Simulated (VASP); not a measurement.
All values below come from PBEsol GGA, VASP's PBE PAW potentials (set 64) (plane waves; VASP).

VASP input:

INCAR:
```
SYSTEM = GaN
PREC = Accurate; ENCUT = 620; LREAL = F
LASPH = T
EDIFF = 1E-6; NELM = 100; ALGO = Normal
LMAXMIX = 4
ISMEAR = 0; SIGMA = 0.05
GGA = PS
IBRION = 2; NSW = 30; ISIF = 3
EDIFFG = -0.01
LWAVE = F; LCHARG = F
LATTICE_CONSTRAINTS = .FALSE. .FALSE. .TRUE.
```

File POSCAR:
```
GaN
1.0
  4.6304872686   0.0000000000   0.0000000000
  0.0000000000   3.2753437870   0.0000000000
  0.0000000000   0.0000000000   3.1311316798
Ga N
2 2
Cart
  4.6182268191   0.0000000000   0.0000000000
  2.3029831848   1.6376718935   1.5655658399
  1.1698822667   0.0000000000   1.5655658399
  3.4851259010   1.6376718935   0.0000000000
```

File KPOINTS:
```
kpoints
0
G
 5 7 7
```

POTCAR, in this order: Ga_d N (PBE.64 set). Program: vasp_std.

What VASP printed:

**OSZICAR**
```
       N       E                     dE             d eps       ncg     rms          rms(c)
DAV:   1     0.279216042550E+03    0.27922E+03   -0.20521E+04  2268   0.326E+03
DAV:   2     0.813100475882E+01   -0.27109E+03   -0.26317E+03  2272   0.550E+02
DAV:   3    -0.280836565198E+02   -0.36215E+02   -0.35780E+02  2478   0.161E+02
DAV:   4    -0.296268542675E+02   -0.15432E+01   -0.15388E+01  2974   0.354E+01
DAV:   5    -0.296499361461E+02   -0.23082E-01   -0.23073E-01  2394   0.399E+00    0.996E+00
DAV:   6    -0.261263941232E+02    0.35235E+01   -0.13167E+01  3834   0.560E+01    0.306E+00
DAV:   7    -0.261960360628E+02   -0.69642E-01   -0.14423E+00  2196   0.108E+01    0.257E+00
DAV:   8    -0.261768154119E+02    0.19221E-01   -0.33228E-01  3710   0.773E+00    0.106E+00
DAV:   9    -0.261493859646E+02    0.27429E-01   -0.12626E-01  3624   0.585E+00    0.328E-01
DAV:  10    -0.261503023370E+02   -0.91637E-03   -0.63329E-03  2336   0.850E-01    0.132E-01
DAV:  11    -0.261501505617E+02    0.15178E-03   -0.12244E-03  3270   0.640E-01    0.289E-02
DAV:  12    -0.261501634127E+02   -0.12851E-04   -0.14907E-04  2240   0.952E-02    0.245E-02
DAV:  13    -0.261501625341E+02    0.87866E-06   -0.16425E-05  3200   0.857E-02    0.795E-03
DAV:  14    -0.261501621367E+02    0.39739E-06   -0.26374E-06  1774   0.284E-02
   1 F= -.26150162E+02 E0= -.26150162E+02  d E =-.261502E+02
```

**OUTCAR**
```
------------------------ aborting loop because EDIFF is reached ----------------------------------------
  FORCE on cell =-STRESS in cart. coord.  units (eV):
  Direction    XX          YY          ZZ          XY          YZ          ZX
  --------------------------------------------------------------------------------------
  Total       -2.8839527     -3.9208052      0.0215534      0.0000000      0.0000000      0.0000000
  in kB      -97.3002155   -132.2820535      0.7271791      0.0000000      0.0000000      0.0000000
  external PRESSURE =     -76.2850300 kB  Pullay stress =       0.0000000 kB
  volume of cell :       47.49
      direct lattice vectors                 reciprocal lattice vectors
     4.630487269  0.000000000  0.000000000     0.215959993  0.000000000  0.000000000
     0.000000000  3.275343787  0.000000000     0.000000000  0.305311462  0.000000000
     0.000000000  0.000000000  3.131131680     0.000000000  0.000000000  0.319373346
  FREE ENERGIE OF THE ION-ELECTRON SYSTEM (eV)
  ---------------------------------------------------
  free  energy   TOTEN  =       -26.1501621367 eV

  energy  without entropy=      -26.1501621367  energy(sigma->0) =      -26.15016214

 reached required accuracy - stopping structural energy minimisation
```
(Selected blocks of OUTCAR.)

**OUTCAR**
```
 val. band max:        4.9400692697   @ k =   0.0000   0.0000   0.0000

 cond. band min:       6.1665110452   @ k =   0.0000   0.0000   0.0000


 Fermi energy:         5.1421736139

 k-point     1 :       0.0000    0.0000    0.0000
  band No.  band energies     occupation
      1     -10.8644      2.00000
      2      -9.9045      2.00000
      3      -8.6403      2.00000
      4      -8.6201      2.00000
      5      -8.6093      2.00000
      6      -8.5359      2.00000
      7      -8.3589      2.00000
      8      -8.3352      2.00000
      9      -8.3343      2.00000
     10      -8.3323      2.00000
     11      -8.2705      2.00000
     12      -6.7191      2.00000
     13      -1.4319      2.00000
     14       1.9684      2.00000
     15       2.5748      2.00000
     16       4.6597      2.00000
     17       4.6757      2.00000
     18       4.9401      2.00000
     19       6.1665      0.00000
     20       7.9693      0.00000
     21      11.4432      0.00000
     22      14.2194      0.00000

 k-point     2 :       0.2000    0.0000    0.0000
  band No.  band energies     occupation
      1     -10.7295      2.00000
      2      -9.9416      2.00000
      3      -8.6007      2.00000
      4      -8.5953      2.00000
      5      -8.5876      2.00000
      6      -8.5190      2.00000
      7      -8.3852      2.00000
      8      -8.3628      2.00000
      9      -8.3453      2.00000
     10      -8.3282      2.00000
     11      -8.2766      2.00000
     12      -7.1321      2.00000
     13      -0.8359      2.00000
     14       2.1806      2.00000
     15       2.7683      2.00000
     16       3.5509      2.00000
     17       4.3351      2.00000
     18       4.6692      2.00000
     19       7.3106      0.00000
     20       8.2952      0.00000
     21      11.5414      0.00000
     22      14.0054      0.00000

 k-point     3 :       0.4000    0.0000    0.0000
  band No.  band energies     occupation
      1     -10.4017      2.00000
...
```

The compound is GaN in the zinc blende structure, a metastable form; wurtzite is the usual one. This cell is a film held at an in-plane strain of +3 % and +3 %.
